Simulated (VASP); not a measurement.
# NaCl in VASP 6.6.1, single-point calculation

INCAR

```
PREC = Accurate
NSW = 0
LWAVE = .FALSE.
NELM = 62
LASPH = .TRUE.
IBRION = -1
GGA = PE
EDIFF = 1E-7
ISIF = 2
ENCUT = 520
LCHARG = .FALSE.
NBANDS = 14
ISMEAR = -1
LREAL = .FALSE.
SIGMA = 0.02
```

KPOINTS

```
KPOINTS created by Atomic Simulation Environment
0
Gamma
4 4 4
0 0 0
```

POSCAR

```
Na Cl
 1.0000000000000000
     0.0000000000000000    5.4022600000000001    5.4022600000000001
     5.4022600000000001    0.0000000000000000    5.4022600000000001
     5.4022600000000001    5.4022600000000001    0.0000000000000000
 Na  Cl
   1   1
Cartesian
  0.0000000000000000  0.0000000000000000  0.0000000000000000
  5.4022600000000001  5.4022600000000001  5.4022600000000001
```

The recommended PBE PAW datasets give the neutral cell 14 valence electrons.

Command

```
mpirun -np 1 vasp_std
```

OSZICAR

```
N       E                     dE             d eps       ncg     rms          rms(c)
DAV:   1     0.575832529170E+02    0.57583E+02   -0.55466E+03   288   0.665E+02
DAV:   2     0.839867797084E+01   -0.49185E+02   -0.44173E+02   284   0.132E+02
DAV:   3    -0.539473190788E+01   -0.13793E+02   -0.13703E+02   284   0.560E+01
DAV:   4    -0.591384730794E+01   -0.51912E+00   -0.51898E+00   266   0.128E+01
DAV:   5    -0.592344351854E+01   -0.95962E-02   -0.95946E-02   312   0.197E+00    0.337E+00
DAV:   6    -0.434041629940E+01    0.15830E+01   -0.17932E+00   254   0.474E+00    0.240E+00
DAV:   7    -0.367266492486E+01    0.66775E+00   -0.93828E-01   236   0.282E+00    0.166E+00
DAV:   8    -0.351831908356E+01    0.15435E+00   -0.13577E-01   248   0.168E+00    0.768E-01
DAV:   9    -0.354214944753E+01   -0.23830E-01   -0.32187E-01   236   0.133E+00    0.725E-01
DAV:  10    -0.355179702978E+01   -0.96476E-02   -0.44351E-01   230   0.166E+00    0.438E-01
DAV:  11    -0.355891687858E+01   -0.71198E-02   -0.35220E-01   230   0.169E+00    0.528E-01
DAV:  12    -0.354165233553E+01    0.17265E-01   -0.36536E-02   248   0.662E-01    0.239E-01
DAV:  13    -0.353683737100E+01    0.48150E-02   -0.34212E-02   224   0.499E-01    0.566E-02
DAV:  14    -0.353676462334E+01    0.72748E-04   -0.51123E-04   236   0.107E-01    0.148E-02
DAV:  15    -0.353679317247E+01   -0.28549E-04   -0.45293E-04   236   0.690E-02    0.333E-02
DAV:  16    -0.353675462542E+01    0.38547E-04   -0.10380E-04   272   0.328E-02    0.645E-03
DAV:  17    -0.353675225332E+01    0.23721E-05   -0.74250E-06   314   0.862E-03    0.418E-03
DAV:  18    -0.353675206099E+01    0.19233E-06   -0.19920E-07   248   0.382E-03    0.207E-03
DAV:  19    -0.353675163574E+01    0.42525E-06   -0.22836E-06   266   0.391E-03    0.306E-04
DAV:  20    -0.353675164634E+01   -0.10596E-07   -0.25105E-08   198   0.926E-04
   1 F= -.35367516E+01 E0= -.35367516E+01  d E =-.155639E-11
```

Standard output (part)

```
POSCAR found type information on POSCAR NaCl
 POSCAR found :  2 types and       2 ions
 LDA part: xc-table for (Slater+PW92), standard interpolation
 POSCAR, INCAR and KPOINTS ok, starting setup
 WAVECAR not read
 entering main loop
```

It converged. Results: gap between bands v and c on the k mesh 1.20 eV; least direct gap on the k mesh 1.20 eV; pressure -0.8 GPa. Band v is the last that the valence electrons fill when counted band by band, and c is the next.

Problem. Why shouldn't this run be trusted?

Solution. Cell typed in bohr. On sound settings PBE gives a gap of 4.95 eV on its mesh and a pressure of -0.3 GPa for the intended cell.

The VASP run behind this (2 atoms in its input) needed 62 s on one MPI rank of Intel Xeon Platinum 8488C. The host was shared, so the time is rough.
